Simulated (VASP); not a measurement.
Here is the system:

```
CELL_PARAMETERS angstrom
      2.82628     0.00000     0.00000
      0.00000     2.82628     0.00000
      0.00000     0.00000     3.55229
ATOMIC_POSITIONS crystal
  Cu 0.00000 0.00000 0.00000
  Au 0.50000 0.50000 0.50000
```

All values below come from PBEsol GGA, VASP's PBE PAW potentials (set 64) (plane waves; VASP). Numerical set-up: 480 eV cut-off, 16×16×12 Γ-centred mesh, first-order Methfessel-Paxton smearing of 0.10 eV, potentials Cu Au.

Each row applies one change to this cell, which was relaxed at other settings and keeps the small stress of the first row; at a fixed cut-off the stress holds a Pulay part, so it need not integrate to ΔE exactly. Stress is in GPa, positive when the cell is compressed.

```json
[
 {"change": "none", "ΔE (meV/atom)": "0.0", "σxx": "-0.01", "σyy": "-0.01", "σzz": "0.57", "largest shear component, with its sign (GPa)": "0.00", "largest force (eV/Å)": "0.000"},
 {"change": "uniaxial strain of +0.5 % along z", "ΔE (meV/atom)": "-0.2", "σxx": "-0.77", "σyy": "-0.77", "σzz": "-0.40", "largest shear component, with its sign (GPa)": "0.00", "largest force (eV/Å)": "0.000"},
 {"change": "uniaxial strain of -0.5 % along z", "ΔE (meV/atom)": "0.6", "σxx": "0.80", "σyy": "0.80", "σzz": "1.52", "largest shear component, with its sign (GPa)": "0.00", "largest force (eV/Å)": "0.000"},
 {"change": "uniaxial strain of +1.0 % along z", "ΔE (meV/atom)": "0.1", "σxx": "-1.49", "σyy": "-1.49", "σzz": "-1.35", "largest shear component, with its sign (GPa)": "0.00", "largest force (eV/Å)": "0.000"},
 {"change": "uniaxial strain of -1.0 % along z", "ΔE (meV/atom)": "1.6", "σxx": "1.67", "σyy": "1.67", "σzz": "2.47", "largest shear component, with its sign (GPa)": "0.00", "largest force (eV/Å)": "0.000"},
 {"change": "uniaxial strain of +1.5 % along z", "ΔE (meV/atom)": "0.8", "σxx": "-2.19", "σyy": "-2.19", "σzz": "-2.28", "largest shear component, with its sign (GPa)": "0.00", "largest force (eV/Å)": "0.000"},
 {"change": "uniaxial strain of -1.5 % along z", "ΔE (meV/atom)": "3.0", "σxx": "2.49", "σyy": "2.49", "σzz": "3.38", "largest shear component, with its sign (GPa)": "0.00", "largest force (eV/Å)": "0.000"},
 {"change": "uniaxial strain of +2.0 % along z", "ΔE (meV/atom)": "1.9", "σxx": "-2.86", "σyy": "-2.86", "σzz": "-3.19", "largest shear component, with its sign (GPa)": "0.00", "largest force (eV/Å)": "0.000"},
 {"change": "uniaxial strain of -2.0 % along z", "ΔE (meV/atom)": "4.8", "σxx": "3.38", "σyy": "3.38", "σzz": "4.40", "largest shear component, with its sign (GPa)": "0.00", "largest force (eV/Å)": "0.000"},
 {"change": "uniaxial strain of +2.5 % along z", "ΔE (meV/atom)": "(withheld)", "σxx": "(withheld)", "σyy": "(withheld)", "σzz": "(withheld)", "largest shear component, with its sign (GPa)": "(withheld)", "largest force (eV/Å)": "(withheld)"},
 {"change": "uniaxial strain of -2.5 % along z", "ΔE (meV/atom)": "7.2", "σxx": "4.40", "σyy": "4.40", "σzz": "5.54", "largest shear component, with its sign (GPa)": "0.00", "largest force (eV/Å)": "0.000"},
 {"change": "uniaxial strain of +3.0 % along z", "ΔE (meV/atom)": "(withheld)", "σxx": "(withheld)", "σyy": "(withheld)", "σzz": "(withheld)", "largest shear component, with its sign (GPa)": "(withheld)", "largest force (eV/Å)": "(withheld)"},
 {"change": "uniaxial strain of -3.0 % along z", "ΔE (meV/atom)": "9.9", "σxx": "5.38", "σyy": "5.38", "σzz": "6.54", "largest shear component, with its sign (GPa)": "0.00", "largest force (eV/Å)": "0.000"}
]
```

Problem. Fill in the missing entries.

Solution. 
- uniaxial strain of +2.5 % along z, ΔE (meV/atom): 3.4
- uniaxial strain of +2.5 % along z, σxx: -3.51
- uniaxial strain of +2.5 % along z, σyy: -3.51
- uniaxial strain of +2.5 % along z, σzz: -4.05
- uniaxial strain of +2.5 % along z, largest shear component, with its sign (GPa): 0.00
- uniaxial strain of +2.5 % along z, largest force (eV/Å): 0.000
- uniaxial strain of +3.0 % along z, ΔE (meV/atom): 5.2
- uniaxial strain of +3.0 % along z, σxx: -4.16
- uniaxial strain of +3.0 % along z, σyy: -4.16
- uniaxial strain of +3.0 % along z, σzz: -4.85
- uniaxial strain of +3.0 % along z, largest shear component, with its sign (GPa): 0.00
- uniaxial strain of +3.0 % along z, largest force (eV/Å): 0.000

Failed runs are left out, and for metals the shear rows, which the mesh's noise covers.

The compound is CuAu in the L1_0 structure.
